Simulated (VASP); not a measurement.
These are r2SCAN meta-GGA, VASP's PBE PAW potentials (set 64) (plane waves; VASP) values and carry that method's errors.

The input files of a VASP run:

POSCAR:
```
NbC
1
    0.0000000000     2.2404591172     2.2404591172
    2.2404591172     0.0000000000     2.2404591172
    2.2404591172     2.2404591172     0.0000000000
Nb C
1 1
Direct
  0.0000000000   0.0000000000   0.0000000000
  0.5000000000   0.5000000000   0.5000000000
```

KPOINTS:
```
Automatic mesh
0
G
14 14 14
0 0 0
```

INCAR:
```
SYSTEM = NbC
PREC = Accurate
ENCUT = 520
EDIFF = 1E-7
NELM = 100
ALGO = Normal
LREAL = .FALSE.
LASPH = .TRUE.
ISMEAR = 1
SIGMA = 0.1
METAGGA = R2SCAN
LMIXTAU = .TRUE.
LMAXMIX = 4
LWAVE = .FALSE.
LCHARG = .FALSE.
ISIF = 2
```

POTCAR, in this order: Nb_sv C (PBE.64 set). Program: vasp_std.

What VASP printed:

File OSZICAR:
```
       N       E                     dE             d eps       ncg     rms          rms(c)
DAV:   1     0.132507223255E+03    0.13251E+03   -0.94650E+03  2496   0.145E+03
DAV:   2    -0.359788854952E+02   -0.16849E+03   -0.16145E+03  2860   0.511E+02
DAV:   3    -0.453878337150E+02   -0.94089E+01   -0.89672E+01  3740   0.967E+01
DAV:   4    -0.460468271609E+02   -0.65899E+00   -0.65170E+00  3848   0.249E+01
DAV:   5    -0.460708125747E+02   -0.23985E-01   -0.23884E-01  3932   0.398E+00    0.143E+01
DAV:   6    -0.353647507513E+02    0.10706E+02   -0.15120E+01  3968   0.477E+01    0.322E+00
DAV:   7    -0.360067444986E+02   -0.64199E+00   -0.56482E-01  3268   0.103E+01    0.151E+00
DAV:   8    -0.359172449346E+02    0.89500E-01   -0.27924E-01  3108   0.657E+00    0.971E-01
DAV:   9    -0.360577037347E+02   -0.14046E+00   -0.18721E-01  2724   0.464E+00    0.287E-01
DAV:  10    -0.360747501783E+02   -0.17046E-01   -0.22444E-02  2956   0.158E+00    0.222E-01
DAV:  11    -0.360746289573E+02    0.12122E-03   -0.25601E-03  3740   0.457E-01    0.159E-01
DAV:  12    -0.360737489188E+02    0.88004E-03   -0.78527E-04  3072   0.386E-01    0.342E-02
DAV:  13    -0.360748978450E+02   -0.11489E-02   -0.44605E-04  2684   0.240E-01    0.141E-02
DAV:  14    -0.360750058974E+02   -0.10805E-03   -0.85382E-05  3096   0.100E-01    0.117E-02
DAV:  15    -0.360750248244E+02   -0.18927E-04   -0.19840E-05  3520   0.419E-02    0.144E-02
DAV:  16    -0.360750139416E+02    0.10883E-04   -0.92891E-06  3068   0.329E-02    0.444E-03
DAV:  17    -0.360750186667E+02   -0.47251E-05   -0.23241E-06  4004   0.211E-02    0.252E-03
DAV:  18    -0.360750182590E+02    0.40764E-06   -0.13664E-07  1692   0.533E-03    0.970E-04
DAV:  19    -0.360750194172E+02   -0.11582E-05   -0.12664E-07  1532   0.399E-03    0.478E-04
DAV:  20    -0.360750188130E+02    0.60418E-06   -0.12702E-08  1476   0.195E-03    0.531E-04
DAV:  21    -0.360750186216E+02    0.19143E-06   -0.65714E-09  1472   0.109E-03    0.309E-04
DAV:  22    -0.360750187330E+02   -0.11140E-06   -0.49320E-09  1432   0.984E-04    0.134E-04
DAV:  23    -0.360750186800E+02    0.52964E-07   -0.12796E-09  1420   0.552E-04
   1 F= -.36075019E+02 E0= -.36074756E+02  d E =-.786797E-03
```

File OUTCAR:
```
------------------------ aborting loop because EDIFF is reached ----------------------------------------
  FORCE on cell =-STRESS in cart. coord.  units (eV):
  Direction    XX          YY          ZZ          XY          YZ          ZX
  --------------------------------------------------------------------------------------
  Total        0.0033795      0.0033795      0.0033795      0.0000000      0.0000000      0.0000000
  in kB        0.2407289      0.2407289      0.2407289      0.0000000      0.0000000      0.0000000
  external PRESSURE =       0.2407289 kB  Pullay stress =       0.0000000 kB
  volume of cell :       22.49
      direct lattice vectors                 reciprocal lattice vectors
     0.000000000  2.240459117  2.240459117    -0.223168544  0.223168544  0.223168544
     2.240459117  0.000000000  2.240459117     0.223168544 -0.223168544  0.223168544
     2.240459117  2.240459117  0.000000000     0.223168544  0.223168544 -0.223168544
 POSITION                                       TOTAL-FORCE (eV/Angst)
 -----------------------------------------------------------------------------------
      0.00000      0.00000      0.00000         0.000000      0.000000      0.000000
      2.24046      2.24046      2.24046        -0.000000      0.000000     -0.000000
 -----------------------------------------------------------------------------------
    total drift:                                0.000000     -0.000000     -0.000000
  FREE ENERGIE OF THE ION-ELECTRON SYSTEM (eV)
  ---------------------------------------------------
  free  energy   TOTEN  =       -36.0750186800 eV

  energy  without entropy=      -36.0742318826  energy(sigma->0) =      -36.07475641
```
(Selected blocks of OUTCAR.)

OUTCAR:
```
 val. band max:       12.6393508543   @ k =   0.0714   0.0000   0.0000

 cond. band min:      12.7145428649   @ k =  -0.2143   0.2143   0.0714


 Fermi energy:        12.6936031824

 k-point     1 :       0.0000    0.0000    0.0000
  band No.  band energies     occupation
      1     -45.1202      2.00000
      2     -20.1021      2.00000
      3     -20.1021      2.00000
      4     -20.1021      2.00000
      5      -1.7027      2.00000
      6      11.2823      2.00000
      7      11.2823      2.00000
      8      11.2823      2.00000
      9      12.2479      2.00000
     10      12.2479      2.00000
     11      12.2479      2.00000
     12      12.9084     -0.00962

 k-point     2 :       0.0714    0.0000    0.0000
  band No.  band energies     occupation
      1     -45.1147      2.00000
      2     -20.1479      2.00000
      3     -20.1062      2.00000
      4     -20.1062      2.00000
      5      -1.5703      2.00000
      6      10.6326      2.00000
      7      10.9364      2.00000
      8      10.9364      2.00000
      9      11.7103      2.00000
     10      11.7103      2.00000
     11      12.6394      1.78511
     12      14.0579     -0.00000

 k-point     3 :       0.1429    0.0000    0.0000
  band No.  band energies     occupation
      1     -45.0994      2.00000
      2     -20.2743      2.00000
      3     -20.1176      2.00000
      4     -20.1176      2.00000
      5      -1.1892      2.00000
      6       9.5067      2.00000
      7       9.8972      2.00000
      8       9.8972      2.00000
      9      11.9669      2.00000
     10      11.9669      2.00000
     11      13.1164     -0.00000
     12      15.6181      0.00000

 k-point     4 :       0.2143    0.0000    0.0000
  band No.  band energies     occupation
      1     -45.0772      2.00000
      2     -20.4528      2.00000
      3     -20.1341      2.00000
      4     -20.1341      2.00000
      5      -0.6030      2.00000
      6       8.2876      2.00000
...
```

The compound is NbC in the rock salt structure. It was relaxed first. The electron count is odd and the run is not spin-polarised, which forces a metal.
